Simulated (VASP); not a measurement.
Method: PBE GGA, VASP's PBE PAW potentials (set 64) (plane waves; VASP).

The input files of a VASP run:

KPOINTS:
```
Automatic mesh
0
Gamma
9 7 1
0 0 0
```

**POSCAR**
```
Ag(110) slab
1
    2.9327064093     0.0000000000     0.0000000000
    0.0000000000     4.1474727986    -0.0000000000
   -0.0000000000    -0.0000000000    29.8743114676
Ag
10
Direct
  0.0000000000   0.0000000000   0.2791220000
  0.5000000000   0.5000000000   0.3282060000
  0.0000000000   0.0000000000   0.3772900000
  0.5000000000   0.5000000000   0.4263740000
  0.0000000000   0.0000000000   0.4754580000
  0.5000000000   0.5000000000   0.5245420000
  0.0000000000   0.0000000000   0.5736260000
  0.5000000000   0.5000000000   0.6227100000
  0.0000000000   0.0000000000   0.6717940000
  0.5000000000   0.5000000000   0.7208780000
```

INCAR:
```
ALGO  =  Normal
DIPOL  =  0.5 0.5 0.5
EDIFF  =  1E-5
EDIFFG  =  -0.03
ENCUT  =  400
GGA  =  PE
IBRION  =  2
IDIPOL  =  3
ISIF  =  2
ISMEAR  =  1
LASPH  =  T
LCHARG  =  F
LDIPOL  =  T
LMAXMIX  =  4
LREAL  =  F
LWAVE  =  T
NELM  =  100
NELMIN  =  4
NSW  =  50
PREC  =  Normal
SIGMA  =  0.1
SYSTEM  =  Ag(110) slab
```

POTCAR, in this order: Ag (PBE.64 set). Program: vasp_std.

Question: What will the output report for the number of irreducible k-points (NKPTS), largest plane-wave count, number of space-group operations, FFT grid (NGX, NGY, NGZ)?

Answer: 
```json
{
 "number of irreducible k-points (NKPTS)": "20",
 "largest_plane_wave_count": "6624",
 "number_of_space_group_operations": "8",
 "FFT grid (NGX, NGY, NGZ)": "14 × 20 × 150"
}
```

The cell is a thin slab with vacuum, built from Ag (fcc): (110) face.
